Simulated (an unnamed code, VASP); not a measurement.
Two plane-wave programs on EuAlIr

```
Eu Al Ir
1.0
     4.25390    0.00000    0.00000
    -2.12695    3.68399    0.00000
     0.00000    0.00000    4.28068
Eu Al Ir
1 1 1
Direct
  0.66667 0.33333 0.50000
  0.33333 0.66667 0.00000
  0.00000 0.00000 0.00000
```

Change from the starting cell: relaxed end of: species swapped into the NdNiAs type (P-6m2, No. 187).

Alike in both runs: task single point; functional PBE; k mesh 6 × 6 × 4; occupations gaussian, width 0.1 eV; collinear spin.

```csv
,VASP,unnamed code
version,VASP 6.6.1,unnamed code
potentials or method,"VASP PAW PBE potentials, release 64 (Eu, Al, Ir)","scalar-relativistic, plane waves, PAW"
plane-wave cutoff (eV),520,420
valence electrons in the cell,29,37
```

```tsv
	VASP	unnamed code	unnamed code less VASP
gap on the k mesh at the Fermi level (eV)	none	none	-
pressure (GPa)	-0.2	-0.1	+0.10
largest component of the traceless stress (GPa)	0.08	0.17	+0.092
net moment per atom (μB)	2.27	2.27	+0.001
size of the moment on the site where the two differ most (μB)	6.46	6.67	+0.206
```

Site moments also hang on the region over which each program counts them. A gap of «none» marks a metal or a gap that the smearing closes. The functional is the same, so the differences come from potentials, cutoffs and numerics. The two sets of potentials don't hold the same shells in valence.

Caveats: the k mesh is coarse (spacing up to 0.37 Å⁻¹), so the values aren't converged; without U or exact exchange the f levels are misplaced, which can close gaps and shift moments and volumes. The state reached can hang on the start; a lower one may exist. The runs have no spin-orbit coupling, so splittings on Eu, Ir are missing.

Cost of the runs:

|  | VASP | unnamed code |
| --- | --- | --- |
| wall time | not given | 25 s |
| run on | 1 core | 1 thread |
| processor | Intel Xeon Platinum 8488C (Sapphire Rapids) | Intel Xeon Platinum 8259CL (Skylake/Cascade Lake) |
| launch command | `mpirun -np 1 vasp_std > vasp.out` | `dft run input.yaml --threads 1 --pin off --max-ram 3072MiB --backend cpu --events-out ev --progress --plain --runs-dir out` |

Each time is that of a single run on a shared host, so it is rough. A run may also have computed things that aren't shown. The unnamed code was a development build. These times show the scale of the cost.
